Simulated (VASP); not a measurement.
A convergence study with VASP on HgTe (space group no. 216 when undisturbed): a few settings are varied, all else stays as given below, so the limit is that of these other settings. One atom is moved off its site, so that forces are finite.

```
HgTe
1.0
    0.00000     3.21385     3.21385
    3.21385     0.00000     3.21385
    3.21385     3.21385     0.00000
Hg Te
1 1
Direct
  0.00449   0.00449   0.00449
  0.25000   0.25000   0.25000
```

Calculation: PBEsol GGA, VASP's PBE PAW potentials (set 64) (plane waves; VASP). The last row used: 300 eV cut-off, 7×7×7 Γ-centred mesh, Fermi-Dirac smearing of 0.010 eV, potentials Hg Te.

| setting | E (eV/atom) | pressure (GPa) | largest force (eV/Å) | irreducible k-points |
|---|---|---|---|---|
| EDIFF = 1E-01 | -2.1765 | 5.13 | 0.234 | 44 |
| EDIFF = 1E-02 | -2.1757 | 1.13 | 0.233 | 44 |
| EDIFF = 1E-03 | -2.1756 | 1.83 | 0.233 | 44 |
| EDIFF = 1E-04 | -2.1756 | 1.78 | 0.232 | 44 |
| EDIFF = 1E-05 | -2.1756 | 1.79 | 0.233 | 44 |
| EDIFF = 1E-06 | -2.1756 | 1.72 | 0.232 | 44 |
| EDIFF = 1E-07 | -2.1756 | 1.72 | 0.232 | 44 |
| EDIFF = 1E-08 | -2.1756 | 1.73 | 0.232 | 44 |
| EDIFF = 1E-10 | -2.1756 | 1.73 | 0.232 | 44 |

The energy holds to the printed digits from EDIFF = 1E-03 on, while the pressure settles only from 1E-06 on. At looser thresholds the pressure scatters and doesn't approach its limit steadily.

Left out are rungs that failed or repeat a setting and relaxations that didn't move; long series are thinned to 24 rows.

The structure is a typed HgTe crystal (space group no. 216). The cell was not relaxed at this level, it is distorted from the ideal structure.
